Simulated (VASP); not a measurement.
## LiGeN: single point with PBE

Crystal: LiGeN.

```
CELL_PARAMETERS angstrom
6.04013 0.00000 0.00000
1.50999 2.61640 0.00000
0.09640 1.68695 9.63616
ATOMIC_POSITIONS crystal
Li 0.32719 0.91767 0.50624
Li 0.82719 0.91767 0.50624
Li 0.06540 0.94316 0.99693
Li 0.56540 0.94316 0.99693
Ge 0.12667 0.73539 0.27285
Ge 0.62667 0.73539 0.27285
Ge 0.19847 0.42616 0.76410
Ge 0.69847 0.42616 0.76410
N 0.47511 0.33473 0.37764
N 0.97511 0.33473 0.37764
N 0.38048 0.69159 0.86950
N 0.88048 0.69159 0.86950
```

The cell was built by a generator and needn't be a form met in nature.

```
Program             : VASP 6.6.1
Task                : single point
Functional          : PBE
Potentials or basis : VASP PAW PBE potentials, release 64 (Li_sv, Ge_d, N)
Cutoff              : 520 eV
k mesh              : 4 × 7 × 2
Occupations         : gaussian, width 0.05 eV
Spin                : no spin polarisation
```

```
Largest force          : 0.018 eV/Å
Band gap on the k mesh : 1.35 eV
```

Forces on the atoms (eV/Å):
```
Li   0.001  0.003 -0.017
Li   0.001  0.003 -0.017
Li  -0.004 -0.008  0.011
Li  -0.004 -0.008  0.011
Ge   0.004  0.000  0.002
Ge   0.004  0.000  0.002
Ge   0.000  0.000 -0.004
Ge   0.000  0.000 -0.004
N   -0.003  0.003  0.002
N   -0.003  0.003  0.002
N    0.002  0.002  0.006
N    0.002  0.002  0.006
```

Levels at points of the mesh, in eV from the valence-band top:
| k point | band 42 | band 43 | band 44 | band 45 | band 46 | band 47 |
| --- | --- | --- | --- | --- | --- | --- |
| (0.00, 0.00, 0.00) | -0.83 | -0.73 | -0.24 | 1.35 | 2.47 | 2.51 |
| (0.50, 0.00, 0.00) | -1.57 | -0.02 | -0.02 | 3.70 | 3.70 | 4.33 |
| (0.00, 0.00, 0.50) | -0.83 | -0.83 | -0.78 | 1.63 | 2.17 | 3.04 |
| (0.50, 0.00, 0.50) | -1.03 | -0.56 | -0.56 | 3.88 | 3.88 | 4.18 |

Wall time 4.7 min on 1 thread of Intel(R) Xeon(R) 6975P-C (Granite Rapids), on a shared host, peak memory 0.28 GiB.

Caveat: an odd mesh through Γ misses points on the zone boundary, where band edges often lie. A hybrid or GW would open this gap; PBE tends to underestimate it.
